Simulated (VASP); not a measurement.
Input:

```
CELL_PARAMETERS angstrom
      6.99194     0.00000     0.00000
      0.00000     4.18091     0.00000
      0.00000     0.00000     7.98213
ATOMIC_POSITIONS crystal
  Mg 0.03229 0.25000 0.83474
  Mg 0.96771 0.75000 0.16526
  Mg 0.46771 0.75000 0.33474
  Mg 0.53229 0.25000 0.66526
  Mg 0.13975 0.25000 0.43925
  Mg 0.86025 0.75000 0.56075
  Mg 0.36025 0.75000 0.93925
  Mg 0.63975 0.25000 0.06075
  Si 0.25319 0.25000 0.12497
  Si 0.74681 0.75000 0.87503
  Si 0.24681 0.75000 0.62497
  Si 0.75319 0.25000 0.37503
```

The numbers are results of r2SCAN meta-GGA, VASP's PBE PAW potentials (set 64) (plane waves; VASP 6.6.1), not measurements. Settings: 400 eV cut-off, 5×8×5 Γ-centred mesh, tetrahedra with Blöchl corrections, potentials Mg Si.

Task: Estimate the energy per atom (σ→0), band gap (over mesh and band path) with the smallest direct gap where there is one.

Result: 
band gap (over mesh and band path): none (metal, semimetal or under 0.01 eV)
energy per atom (σ→0): -5.805 eV/atom

Only differences to runs with the same potentials and settings are physical.

The structure comes from a computed database's Mg2Si entry (Pnma); how it stands against other phases isn't given here. It was relaxed first.
